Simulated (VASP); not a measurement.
Calculation: PBEsol GGA, VASP's PBE PAW potentials (set 64) (plane waves; VASP).

Input for VASP

### POSCAR
```
PbO
1
    3.9897546470     0.0000000000     0.0000000000
    0.0000000000     3.9897546470     0.0000000000
    0.0000000000     0.0000000000     5.0320870857
Pb O
2 2
Direct
  0.5000000000   0.0000000000   0.7643035023
  0.0000000000   0.5000000000   0.2356964977
  0.5000000000   0.5000000000   0.0000000000
  0.0000000000   0.0000000000   0.0000000000
```

INCAR:
```
ALGO = Normal   # blocked Davidson
ISIF = 3   # ions, shape and volume
ENCUT = 580
GGA = PS   # PBEsol
LMAXMIX = 4   # l cut-off of mixed one-centre charges
SIGMA = 0.05   # width (eV)
ISMEAR = 0   # Gaussian
IBRION = 2   # conjugate gradients
LASPH = T   # aspherical one-centre terms
PREC = Accurate
EDIFF = 1E-6   # SCF stop (eV)
LCHARG = F
LWAVE = F
EDIFFG = -0.02   # ionic stop
LREAL = F   # projection in real space or not
SYSTEM = PbO
NSW = 60
NELM = 100
```

### KPOINTS
```
Automatic mesh
0
Gamma
5 5 4
0 0 0
```

POTCAR, in this order: Pb_d O (PBE.64 set). Program: vasp_std.

The resulting files:

OSZICAR:
```
       N       E                     dE             d eps       ncg     rms          rms(c)
DAV:   1     0.465325762836E+03    0.46533E+03   -0.21506E+04   864   0.213E+03
DAV:   2     0.378063922049E+02   -0.42752E+03   -0.42070E+03   888   0.519E+02
DAV:   3    -0.245844389786E+02   -0.62391E+02   -0.60733E+02  1184   0.200E+02
DAV:   4    -0.268957746351E+02   -0.23113E+01   -0.23099E+01   928   0.434E+01
DAV:   5    -0.269842592764E+02   -0.88485E-01   -0.88476E-01  1224   0.842E+00    0.114E+01
DAV:   6    -0.231030474447E+02    0.38812E+01   -0.31968E+01  1392   0.440E+01    0.527E+00
DAV:   7    -0.229187603676E+02    0.18429E+00   -0.30111E+00  1128   0.131E+01    0.248E+00
DAV:   8    -0.229136184367E+02    0.51419E-02   -0.88843E-01  1216   0.673E+00    0.139E+00
DAV:   9    -0.228753126951E+02    0.38306E-01   -0.21273E-01  1352   0.392E+00    0.256E-01
DAV:  10    -0.228772747476E+02   -0.19621E-02   -0.18804E-02   928   0.827E-01    0.592E-02
DAV:  11    -0.228773334804E+02   -0.58733E-04   -0.20215E-03  1544   0.340E-01    0.770E-02
DAV:  12    -0.228772767394E+02    0.56741E-04   -0.18121E-04  1232   0.149E-01    0.497E-02
DAV:  13    -0.228772545942E+02    0.22145E-04   -0.33888E-04  1376   0.164E-01    0.175E-02
DAV:  14    -0.228772498532E+02    0.47409E-05   -0.58276E-05  1288   0.794E-02    0.208E-03
DAV:  15    -0.228772498869E+02   -0.33631E-07   -0.31976E-06   824   0.185E-02
   1 F= -.22877250E+02 E0= -.22877250E+02  d E =-.228772E+02
```

**OUTCAR**
```
------------------------ aborting loop because EDIFF is reached ----------------------------------------
  FORCE on cell =-STRESS in cart. coord.  units (eV):
  Direction    XX          YY          ZZ          XY          YZ          ZX
  --------------------------------------------------------------------------------------
  Total       -0.0068563     -0.0068563      0.0073934      0.0000000      0.0000000      0.0000000
  in kB       -0.1371378     -0.1371378      0.1478825      0.0000000      0.0000000      0.0000000
  external PRESSURE =      -0.0421310 kB  Pullay stress =       0.0000000 kB
  volume of cell :       80.10
      direct lattice vectors                 reciprocal lattice vectors
     3.989754647  0.000000000  0.000000000     0.250641979  0.000000000  0.000000000
     0.000000000  3.989754647  0.000000000     0.000000000  0.250641979  0.000000000
     0.000000000  0.000000000  5.032087086     0.000000000  0.000000000  0.198724701
 POSITION                                       TOTAL-FORCE (eV/Angst)
 -----------------------------------------------------------------------------------
      1.99488      0.00000      3.84604        -0.000000      0.000000      0.014637
      0.00000      1.99488      1.18605         0.000000      0.000000     -0.014637
      1.99488      1.99488      0.00000         0.000000     -0.000000      0.000000
      0.00000      0.00000      0.00000        -0.000000      0.000000      0.000000
 -----------------------------------------------------------------------------------
    total drift:                                0.000000     -0.000000      0.000000
  FREE ENERGIE OF THE ION-ELECTRON SYSTEM (eV)
  ---------------------------------------------------
  free  energy   TOTEN  =       -22.8772498869 eV

  energy  without entropy=      -22.8772498869  energy(sigma->0) =      -22.87724989

 reached required accuracy - stopping structural energy minimisation
```
(Selected blocks of OUTCAR.)

Without a dispersion term in the relaxation, distances and binding between the weakly bound layers, chains or molecules are unreliable, and so is what depends on them.

The compound is PbO in the litharge structure. It was relaxed first. The start is the result of an earlier pass.
